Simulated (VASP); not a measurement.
Method: PBEsol GGA, VASP's PBE PAW potentials (set 64) (plane waves; VASP 6.6.1).

The input files of a VASP run:

File POSCAR:
```
Sb
1.0
  3.6141785624  -2.0754011566  -0.0652458487
  3.6141785624   2.0754011566  -0.0652458487
  2.4839999004   0.0000000000   3.3471729336
Sb
2
Cart
  2.4188342544   0.0000000000   0.8011050996
  7.2935227708  -0.0000000000   2.4155761366
```

### KPOINTS
```
Automatic mesh
0
Gamma
11 11 11
0 0 0
```

### INCAR
```
SYSTEM = Sb
PREC = Accurate
ENCUT = 500
EDIFF = 1E-6
NELM = 100
ALGO = Normal
LREAL = .FALSE.
LASPH = .TRUE.
ISMEAR = 1
SIGMA = 0.1
GGA = PS
LMAXMIX = 4
LWAVE = .FALSE.
LCHARG = .FALSE.
IBRION = 2
ISIF = 3
NSW = 40
EDIFFG = -0.02
PSTRESS = 200
```

POTCAR, in this order: Sb (PBE.64 set). Program: vasp_std.

Energy and stress use the plane-wave basis of the starting cell. Unless said otherwise, spin-orbit coupling is left out, though it shifts the bands of the heavy elements here.

### Question
What does the run give for the energy per atom (σ→0), volume per atom, band gap (on the k-mesh)?

### Answer

The energy per atom (σ→0) comes out as -4.269 eV/atom, the band gap (on the k-mesh) is none (metal, semimetal or under 0.01 eV) and the volume per atom is 23.55 Å³/atom.

### OSZICAR
```
...
DAV:   4    -0.853238796513E+01    0.29072E-06   -0.16526E-06  2370   0.102E-02
  10 F= -.26568987E+01 E0= -.26569781E+01  d E =-.578874E-03
       N       E                     dE             d eps       ncg     rms          rms(c)
DAV:   1    -0.853704649769E+01   -0.46582E-02   -0.14115E-02  3267   0.748E-01    0.327E-02
DAV:   2    -0.853707845866E+01   -0.31961E-04   -0.42358E-04  2907   0.171E-01    0.208E-02
DAV:   3    -0.853707284270E+01    0.56160E-05   -0.93312E-06  3420   0.243E-02    0.437E-03
DAV:   4    -0.853707249481E+01    0.34790E-06   -0.37348E-07  1565   0.490E-03
  11 F= -.26569997E+01 E0= -.26570423E+01  d E =-.679868E-03
```

The compound is Sb in the a7 structure. This run relaxes it under an external pressure of 20 GPa, where real antimony has already left this structure for other phases, so the result is for a hypothetical compressed A7 phase. F and E0 in the OSZICAR include the pressure–volume term; the energy per atom doesn't. Symmetry was kept, so distortions that lower it aren't found.
